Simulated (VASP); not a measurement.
Calculation: PBE GGA, VASP's PBE PAW potentials (set 64) (plane waves; VASP).

VASP input:

### INCAR
```
SYSTEM = Li
PREC = Accurate
ENCUT = 520
EDIFF = 1E-6
NELM = 100
ALGO = Normal
LREAL = .FALSE.
LASPH = .TRUE.
ISMEAR = 0
SIGMA = 0.05
GGA = PE
LWAVE = .FALSE.
LCHARG = .FALSE.
ISIF = 2
NELECT = 2.98
```

**KPOINTS**
```
Automatic mesh
0
Gamma
13 13 13
0 0 0
```

**POSCAR**
```
Li
1.0
 -1.7454010000   1.7414060000   1.7238140000
  1.7454010000  -1.7414060000   1.7238140000
  1.7454010000   1.7414060000  -1.7238140000
Li
1
Direct
  0.0000000000   0.0000000000   0.0000000000
```

POTCAR, in this order: Li_sv (PBE.64 set). Program: vasp_std.

The cell is charged, with a uniform compensating background.

Predict the energy per atom (σ→0), band gap (on the k-mesh).

```json
{
 "energy per atom (σ→0)": "-1916 meV/atom",
 "band gap (on the k-mesh)": "none (metal, semimetal or under 0.01 eV)"
}
```

**OSZICAR**
```
...
DAV:   2    -0.179234060253E+01   -0.23467E+01   -0.22418E+01  4890   0.589E+01
DAV:   3    -0.191465224037E+01   -0.12231E+00   -0.12176E+00  4335   0.921E+00
DAV:   4    -0.191848438705E+01   -0.38321E-02   -0.38320E-02  4600   0.143E+00
DAV:   5    -0.191851911267E+01   -0.34726E-04   -0.34726E-04  4390   0.131E-01    0.244E-01
DAV:   6    -0.191721354947E+01    0.13056E-02   -0.42072E-04  5275   0.141E-01    0.134E-01
DAV:   7    -0.191668511898E+01    0.52843E-03   -0.64261E-04  6530   0.161E-01    0.253E-02
DAV:   8    -0.191668566055E+01   -0.54157E-06   -0.84744E-06  3805   0.336E-02
   1 F= -.19166857E+01 E0= -.19164055E+01  d E =-.560241E-03
```

The compound is Li in the bcc structure. The cell was not relaxed at this level, and its lattice is slightly strained from cubic to orthorhombic. The run is one of a series of settings (ISMEAR = 0, NELECT = 2.98, SIGMA = 0.05 against the base run), some of them coarse on purpose.
